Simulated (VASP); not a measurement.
# SiNi (space group Pnma): computed properties

Calculation: r2SCAN meta-GGA, VASP's PBE PAW potentials (set 64) (plane waves; VASP 6.6.1).

- space group = Pnma (62)
- cell = a = 5.1304 Å, b = 3.3255 Å, c = 5.5681 Å, α = β = γ = 90.00°
- volume per atom = 11.87 Å^3/atom
- band gap (over mesh and band path) = none (metal, semimetal or under 0.01 eV)
- density = 6.07 g/cm³

NiSi is modelled in the orthorhombic space group Pnma (No. 62), Pearson symbol oP8. Lattice parameters: a = 5.1304 Å, b = 3.3255 Å, c = 5.5681 Å, α = β = γ = 90.00°. Si on 4c has 6 Ni at 2.264–2.386 Å and 2 Si at 2.643 Å. Ni on 4c is surrounded by 6 Si at 2.264–2.386 Å and 2 Ni at 2.654 Å, with 2 more Ni only slightly farther away. (Neighbours: up to the widest gap in distance over summed covalent radii, below 1.35, at either atom; cation-cation and far metal-metal contacts left out.)

The structure comes from a computed database's SiNi entry (Pnma). It was relaxed first. Symmetry was kept, so distortions that lower it aren't found. The run is not spin-polarised, so no magnetic state was tried.
